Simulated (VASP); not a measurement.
**Cu2Te in VASP 6.6.1, relaxation**

INCAR

```
LWAVE = .FALSE.
LREAL = .FALSE.
ENCUT = 600
LCHARG = .FALSE.
AMIX = 3
NSW = 30
ISIF = 3
IMIX = 1
NBANDS = 21
PREC = Accurate
EDIFFG = -5E-3
IBRION = 2
BMIX = 0.0001
GGA = PE
NELM = 84
SIGMA = 0.02
LASPH = .TRUE.
EDIFF = 1E-7
ISMEAR = -1
```

KPOINTS

```
KPOINTS created by Atomic Simulation Environment
0
Gamma
6 6 6
0 0 0
```

POSCAR

```
Te Cu
 1.0000000000000000
     0.0000000000000000    3.2207831176999999    3.2207831176999999
     3.2207831176999999    0.0000000000000000    3.2207831176999999
     3.2207831176999999    3.2207831176999999    0.0000000000000000
 Te  Cu
   1   2
Cartesian
  0.0000000000000000  0.0000000000000000  0.0000000000000000
  1.6103915588500000  1.6103915588500000  1.6103915588500000
  4.8311746765499999  4.8311746765499999  4.8311746765499999
```

The recommended PBE PAW datasets give the neutral cell 28 valence electrons.

Command

```
mpirun -np 1 vasp_std
```

OSZICAR

```
N       E                     dE             d eps       ncg     rms          rms(c)
DAV:   1     0.189751627980E+03    0.18975E+03   -0.13325E+04   672   0.185E+03
DAV:   2     0.104537252824E+01   -0.18871E+03   -0.18072E+03   677   0.319E+02
DAV:   3    -0.105171740188E+02   -0.11563E+02   -0.11020E+02   831   0.103E+02
DAV:   4    -0.108787653281E+02   -0.36159E+00   -0.36057E+00   874   0.158E+01
DAV:   5    -0.108929475683E+02   -0.14182E-01   -0.14181E-01   909   0.287E+00    0.104E+01
DAV:   6    -0.120279123616E+03   -0.10939E+03   -0.55768E+02   762   0.679E+02    0.469E+01
DAV:   7    -0.442454799433E+04   -0.43043E+04   -0.32032E+04   830   0.143E+03    0.213E+03
DAV:   8    -0.502134044475E+05   -0.45789E+05   -0.24438E+05  1099   0.261E+03    0.638E+03
```

Standard output (part)

```
POSCAR found type information on POSCAR TeCu
 POSCAR found :  2 types and       3 ions
 LDA part: xc-table for (Slater+PW92), standard interpolation
 POSCAR, INCAR and KPOINTS ok, starting setup
 WAVECAR not read
 entering main loop
|     EEEEEEE  RRRRRR   RRRRRR   OOOOOOO  RRRRRR      ###     ###     ###     |
|     E        R     R  R     R  O     O  R     R     ###     ###     ###     |
|     E        R     R  R     R  O     O  R     R     ###     ###     ###     |
|     EEEEE    RRRRRR   RRRRRR   O     O  RRRRRR       #       #       #      |
|     E        R    R   R    R   O     O  R    R      ###     ###     ###     |
|     EEEEEEE  R     R  R     R  OOOOOOO  R     R     ###     ###     ###     |
|     ERROR FEXCP: supplied Exchange-correletion table                        |
|      is too small, maximal index : 7000                                     |
|       ---->  I REFUSE TO CONTINUE WITH THIS SICK JOB ... BYE!!! <----       |
```

VASP stopped with an error.

Problem. Why shouldn't this run be trusted?

Solution. Mixing far too strong. VASP stopped with an error.

Timing: the VASP run behind this (3 atoms in its input) lasted 16 s of wall time on one MPI rank of Intel Xeon Platinum 8488C. The host was shared with other jobs, which can slow a run.
